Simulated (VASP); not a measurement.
A convergence study with VASP on Rh (fcc): a few settings are varied, all else stays as given below, so the limit is that of these other settings. The cell's lengths are 1 % over those of the tabulated start, so it is off equilibrium.

```
Rh
1.0
    0.00000     1.91900     1.91900
    1.91900     0.00000     1.91900
    1.91900     1.91900     0.00000
Rh
1
Direct
  0.00000   0.00000   0.00000
```

Level of theory: LDA (Ceperley-Alder, Perdew-Zunger), VASP's LDA PAW potentials (set 64) (plane waves; VASP). The last row used: ADDGRID = .TRUE., 500 eV cut-off, 18×18×18 Γ-centred mesh, first-order Methfessel-Paxton smearing of 0.10 eV, potentials Rh_pv.

```json
[
 {"setting": "ADDGRID = unset, ENCUT = 200, PREC = Low", "E (eV/atom)": "-8.1692", "pressure (GPa)": "-147.62", "plane waves": "100"},
 {"setting": "ADDGRID = unset, ENCUT = 200, PREC = Normal", "E (eV/atom)": "-8.1687", "pressure (GPa)": "-147.62", "plane waves": "100"},
 {"setting": "ADDGRID = .TRUE., ENCUT = 200, PREC = Normal", "E (eV/atom)": "-8.1687", "pressure (GPa)": "-147.61", "plane waves": "100"},
 {"setting": "ADDGRID = .TRUE., ENCUT = 200, PREC = Accurate", "E (eV/atom)": "-8.1716", "pressure (GPa)": "-147.64", "plane waves": "100"},
 {"setting": "ADDGRID = unset, ENCUT = 300, PREC = Low", "E (eV/atom)": "___", "pressure (GPa)": "-17.65", "plane waves": "175"},
 {"setting": "ADDGRID = unset, ENCUT = 300, PREC = Normal", "E (eV/atom)": "-8.6438", "pressure (GPa)": "-17.65", "plane waves": "175"},
 {"setting": "ADDGRID = .TRUE., ENCUT = 300, PREC = Normal", "E (eV/atom)": "-8.6438", "pressure (GPa)": "-17.64", "plane waves": "175"},
 {"setting": "ADDGRID = .TRUE., ENCUT = 300, PREC = Accurate", "E (eV/atom)": "-8.6438", "pressure (GPa)": "-17.63", "plane waves": "175"},
 {"setting": "ADDGRID = unset, ENCUT = 400, PREC = Low", "E (eV/atom)": "-8.6335", "pressure (GPa)": "-18.43", "plane waves": "271"},
 {"setting": "ADDGRID = unset, ENCUT = 400, PREC = Normal", "E (eV/atom)": "-8.6331", "pressure (GPa)": "-18.43", "plane waves": "271"},
 {"setting": "ADDGRID = .TRUE., ENCUT = 400, PREC = Normal", "E (eV/atom)": "-8.6331", "pressure (GPa)": "-18.42", "plane waves": "271"},
 {"setting": "ADDGRID = .TRUE., ENCUT = 400, PREC = Accurate", "E (eV/atom)": "-8.6331", "pressure (GPa)": "-18.42", "plane waves": "271"},
 {"setting": "ADDGRID = unset, ENCUT = 500, PREC = Low", "E (eV/atom)": "-8.6342", "pressure (GPa)": "-17.21", "plane waves": "370"},
 {"setting": "ADDGRID = unset, ENCUT = 500, PREC = Normal", "E (eV/atom)": "-8.6342", "pressure (GPa)": "-17.17", "plane waves": "370"},
 {"setting": "ADDGRID = .TRUE., ENCUT = 500, PREC = Normal", "E (eV/atom)": "-8.6342", "pressure (GPa)": "-17.17", "plane waves": "370"},
 {"setting": "ADDGRID = .TRUE., ENCUT = 500, PREC = Accurate", "E (eV/atom)": "-8.6342", "pressure (GPa)": "-17.17", "plane waves": "370"}
]
```

### Question
Complete the blanks.

### Answer

- ADDGRID = unset, ENCUT = 300, PREC = Low, E (eV/atom): -8.6443

Left out are rungs that failed or repeat a setting and relaxations that didn't move; long series are thinned to 24 rows.

The compound is Rh in the fcc structure. The cell was not relaxed at this level.
